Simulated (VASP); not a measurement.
Given:

```
Ta
1.0
   -1.66803     1.66803     1.65973
    1.66803    -1.66803     1.65973
    1.65143     1.65143    -1.65973
Ta
1
Direct
  0.00000   0.00000   0.00000
```

Computed with PBE GGA, VASP's PBE PAW potentials (set 64) (plane waves; VASP 6.6.1). Numerical set-up: 480 eV cut-off, 14×14×14 Γ-centred mesh, first-order Methfessel-Paxton smearing of 0.10 eV, potentials Ta_pv.

Unless said otherwise, spin-orbit coupling is left out, though it shifts the bands of the heavy elements here.

Problem. Estimate the energy per atom (σ→0), band gap (on the k-mesh) with the smallest direct gap where there is one.

Solution. 
```yaml
band gap (on the k-mesh): none (metal, semimetal or under 0.01 eV)
energy per atom (σ→0): -11.819 eV/atom
```

Total energies compare only between runs with the same potentials, cut-off and functional.

The compound is Ta in the bcc structure. This cell was strained or had an atom moved on purpose.
